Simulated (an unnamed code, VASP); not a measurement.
BiBH2 in VASP and in the unnamed code

```
B Bi H
1.0
     3.89775    0.00000    0.00000
    -1.94888    3.37555    0.00000
     0.00000    0.00000   32.00000
B Bi H
1 1 2
Direct
  0.33333 0.66667 0.50986
  0.66667 0.33333 0.48937
  0.33333 0.66667 0.54752
  0.66667 0.33333 0.43325
```

The cell was built by a generator and needn't be a form met in nature.

Alike in both runs: functional PBE; dispersion D3(BJ); k mesh 9 × 9 × 1; occupations gaussian, width 0.02 eV; no spin polarisation.

The unnamed code relaxed the structure, and its values are those at the end. VASP's run is a single point on that final structure, the one shown.

|  | VASP | unnamed code |
| --- | --- | --- |
| version | VASP 6.6.1 | unnamed code |
| potentials or method | VASP PAW PBE potentials, release 64 (B, Bi_d, H) | scalar-relativistic, plane waves, PAW |
| plane-wave cutoff (eV) | 520 | 420 |
| valence electrons in the cell | 20 | 20 |

VASP gave:

```
gap on the k mesh at the Fermi level (eV) : 1.39
least direct gap on the mesh (eV)         : 1.39
rms of the force components (eV/Å)        : 0.006
```

Task: Estimate the unnamed code's values.

Result: gap on the k mesh at the Fermi level (eV): 1.40; least direct gap on the mesh (eV): 1.40; rms of the force components (eV/Å): 0.000.

Caveats: spin-orbit coupling is left out, which as a rule narrows the gap of such compounds by several tenths of an eV. PBE gaps usually lie below the measured ones, often by a third to a half.
